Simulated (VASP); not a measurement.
A run of VASP 6.6.1:

The input INCAR:

```
SYSTEM = Ga2PN
PREC = Accurate ; ENCUT = 520
EDIFF = 1E-6 ; ISMEAR = 0
SIGMA = 0.1 ; LREAL = .FALSE.
LASPH = .TRUE. ; NELM = 150
ALGO = Normal ; ISIF = 2
LWAVE = .FALSE. ; LCHARG = .FALSE.
METAGGA = R2SCAN ; LMIXTAU = .TRUE.
KPAR = 4
```

Contents of KPOINTS:

```
regular mesh
0
G
  12 12 12
  0 0 0
```

The input POSCAR:

```
Ga2PN                                   
1.0
    1.7805363138      1.0279931155      5.8873997620
   -1.7805363138      1.0279931155      5.8873997620
    0.0000000000     -2.0559862409      5.8873997620
  Ga              P               N             
     2     1     1
Direct
     0.3894563167600322    0.3894563167600322    0.3894563167600322
     0.8665999852075048    0.8665999852075048    0.8665999852075048
     0.0008250547517754    0.0008250547517754    0.0008250547517754
     0.5012187232806788    0.5012187232806788    0.5012187232806788
```

Potentials or basis: VASP PAW PBE potentials, release 64 (Ga_d, P, N).

The run is started by

```bash
$ cat potpaw_PBE.64/Ga_d/POTCAR potpaw_PBE.64/P/POTCAR potpaw_PBE.64/N/POTCAR > POTCAR
$ mpirun -np 4 vasp_std > vasp.out
```

Hardware: 4 MPI ranks on AMD EPYC 9R14 (Zen 4) (shared host).

Task: How long does it take, and how much memory?

Result: Wall time 15 min on 4 MPI ranks on AMD EPYC 9R14 (Zen 4), with other jobs on the host, peak memory 0.53 GiB a rank. Counts: scf iterations 19, k points 189.
